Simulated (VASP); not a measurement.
Energy against volume of Mg2Si (antifluorite). Method: LDA (Ceperley-Alder, Perdew-Zunger), VASP's LDA PAW potentials (set 64) (plane waves; VASP 6.6.1). Numerical set-up: 520 eV cut-off, 7×7×7 Γ-centred mesh, Gaussian smearing of 0.050 eV, potentials Mg Si.

| V (Å³/atom) | E (eV/atom) |
|---|---|
| 19.734 | -3.37103 |
| 20.345 | -3.37469 |
| 20.955 | -3.37142 |
| 21.565 | -3.36221 |

### Question
Fit these four points and predict the energy of the run at 19.124 Å³/atom.

### Answer
A cubic in V^(−2/3), the third-order Birch-Murnaghan form, passes through the four points with V0 = 20.35 Å³/atom and B0 = 60 GPa, and gives -3.3593 eV/atom there. The run gave -3.3593 eV/atom, -0.0 meV/atom from the fit; all five points give B0 = 60 GPa.

The compound is Mg2Si in the antifluorite structure. It was relaxed first.
